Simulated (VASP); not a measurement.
# Find the fault: C₂H₂S, NMR shieldings and orbital susceptibility

C₂H₂S, molecule in box, 5 atoms in the cell. PBE, GIPAW shieldings; PAW potentials C, S, H (PBE set).

The run ends normally, but its results are wrong: isotropic shielding off by up to 35.2 ppm; span off by up to 42.6 ppm.

The input:

INCAR:
```
SYSTEM = H2C2S
  GGA = PE
  PREC = Accurate
  ENCUT = 600
  EDIFF = 1E-8
  LREAL = .FALSE.
  LASPH = .TRUE.
  ALGO = Normal
  NELM = 120
  LWAVE = .FALSE.
  LCHARG = .FALSE.
  LCHIMAG = .TRUE.
  LNMR_SYM_RED = .TRUE.
  NLSPLINE = .TRUE.
  ISMEAR = 0
  SIGMA = 0.01
  DQ = 0.1
```

KPOINTS:
```
k-points
0
Gamma
  1 1 1
```

POSCAR:
```
H2C2S
1.0
   12.0800000000      0.0000000000      0.0000000000
    0.0000000000      9.5600000000      0.0000000000
    0.0000000000      0.0000000000      8.2100000000
C S H
2 1 2
Direct
    0.4188451929      0.4281537646      0.5031303289
    0.5179759942      0.4405282469      0.5060779537
    0.6568998253      0.4432583640      0.5130572473
    0.3310968551      0.4185930962      0.5002436054
    0.6689031449      0.5814069038      0.4869427527
```

Commands:
```
cat potpaw_PBE.64/C/POTCAR potpaw_PBE.64/S/POTCAR potpaw_PBE.64/H/POTCAR > POTCAR
mpirun -np 4 vasp_std > vasp.out
```

## Answer

Cause: step DQ far too long. The response is a derivative by a small step DQ in k.

Changes that mend it:
```
- DQ = 0.1
```

The working inputs serve as the yardstick here. Their own meshes and cutoffs needn't be converged.

Run times: 3 timed runs behind this (inputs of 5 atoms) took 2.7 min to 2 h of wall time each, on 4 MPI ranks of Intel Xeon Platinum 8259CL (Skylake/Cascade Lake). For example: PBE relaxation, 2 h. The hosts were shared with other jobs.
